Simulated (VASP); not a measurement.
A run of VASP 6.6.1:

The input INCAR:

```
SYSTEM = Si4I
  PREC = Accurate
  ENCUT = 520
  EDIFF = 1E-6
  ISMEAR = 0
  SIGMA = 0.03
  LREAL = .False.
  LASPH = .True.
  NELM = 120
  ALGO = Normal
  ISIF = 2
  LWAVE = .False.
  LCHARG = .False.
  LDIPOL = .True.
  IDIPOL = 3
  DIPOL = 0.5 0.5 0.500
  METAGGA = R2SCAN
  LMIXTAU = .True.
  IBRION = 2
  NSW = 90
  EDIFFG = -0.01
  KPAR = 4
```

The input KPOINTS:

```
Automatic mesh
0
Gamma
  8 8 1
  0 0 0
```

The input POSCAR:

```
Si4I
1.0
    3.8466609000      0.0000000000      0.0000000000
   -1.9233304000      3.3313061000      0.0000000000
    0.0000000000      0.0000000000     29.1275000000
Si I
8 2
Direct
    0.0000000000      0.0000000000      0.3247789900
    0.6666670000      0.3333330000      0.3517363300
    0.6666670000      0.3333330000      0.4326083600
    0.3333330000      0.6666670000      0.4595657000
    0.3333330000      0.6666670000      0.5404377300
    0.0000000000      0.0000000000      0.5673950700
    0.0000000000      0.0000000000      0.6482636700
    0.6666670000      0.3333330000      0.6752210100
    0.6666670000      0.3333330000      0.7596772800
    0.0000000000      0.0000000000      0.2403227200
```

Potentials or basis: VASP PAW PBE potentials, release 64 (Si, I).

Run with:

```bash
$ cat potpaw_PBE.64/Si/POTCAR potpaw_PBE.64/I/POTCAR > POTCAR
$ mpirun -np 4 vasp_std > vasp.out
```

Hardware: 4 MPI ranks on Intel(R) Xeon(R) 6975P-C (Granite Rapids), with other jobs on the host.

Task: Estimate the wall time of this run.

Result: It took 26 min on 4 MPI ranks on Intel(R) Xeon(R) 6975P-C (Granite Rapids), with other jobs on the host, peak memory 0.65 GiB a rank. Counts: scf iterations 217, k points 10, ion steps 13.
